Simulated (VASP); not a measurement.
Level of theory: PBEsol GGA, VASP's PBE PAW potentials (set 64) (plane waves; VASP).

A VASP calculation is set up with these files.

### POSCAR
```
InN
1
    1.7865736577    -3.0944364179     0.0000000000
    1.7865736577     3.0944364179     0.0000000000
    0.0000000000     0.0000000000     5.7684374060
In N
2 2
Direct
  0.6666670000   0.3333330000   0.4998915258
  0.3333330000   0.6666670000   0.9998915258
  0.6666670000   0.3333330000   0.8791084742
  0.3333330000   0.6666670000   0.3791084742
```

INCAR:
```
SYSTEM = InN
PREC = Accurate; ENCUT = 520; LREAL = .False.
LASPH = .True.
EDIFF = 1E-7; NELM = 100; ALGO = Normal
LMAXMIX = 4
ISMEAR = 1; SIGMA = 0.1
GGA = PS
IBRION = 2; NSW = 30; ISIF = 4
EDIFFG = -0.01
LWAVE = .False.; LCHARG = .False.
```

File KPOINTS:
```
Automatic mesh
0
Gamma
  10 10 6
0 0 0
```

POTCAR, in this order: In_d N (PBE.64 set). Program: vasp_std.

Unless said otherwise, spin-orbit coupling is left out, though it shifts the bands of the heavy elements here.

**Question.** Estimate the energy per atom (σ→0), pressure, band gap (on the k-mesh).

**Answer.** 
- energy per atom (σ→0) = -5.785 eV/atom
- band gap (on the k-mesh) = none (metal, semimetal or under 0.01 eV)
- pressure = -3.60 GPa

File OSZICAR:
```
...
DAV:  10    -0.231384144951E+02    0.28017E-02   -0.12372E-02  3992   0.163E+00    0.136E-01
DAV:  11    -0.231389296613E+02   -0.51517E-03   -0.42932E-03  3834   0.549E-01    0.179E-01
DAV:  12    -0.231387328451E+02    0.19682E-03   -0.58379E-04  3826   0.302E-01    0.395E-02
DAV:  13    -0.231387200642E+02    0.12781E-04   -0.12855E-04  3876   0.905E-02    0.170E-02
DAV:  14    -0.231387208523E+02   -0.78812E-06   -0.53214E-06  2764   0.234E-02    0.808E-03
DAV:  15    -0.231387200212E+02    0.83113E-06   -0.28086E-06  3076   0.201E-02    0.304E-03
DAV:  16    -0.231387200626E+02   -0.41404E-07   -0.42328E-07  2584   0.469E-03
   1 F= -.23138720E+02 E0= -.23138808E+02  d E =-.231387E+02
```

The compound is InN in the wurtzite structure. This cell is one point of a volume scan, at 1.03 of the reference volume.
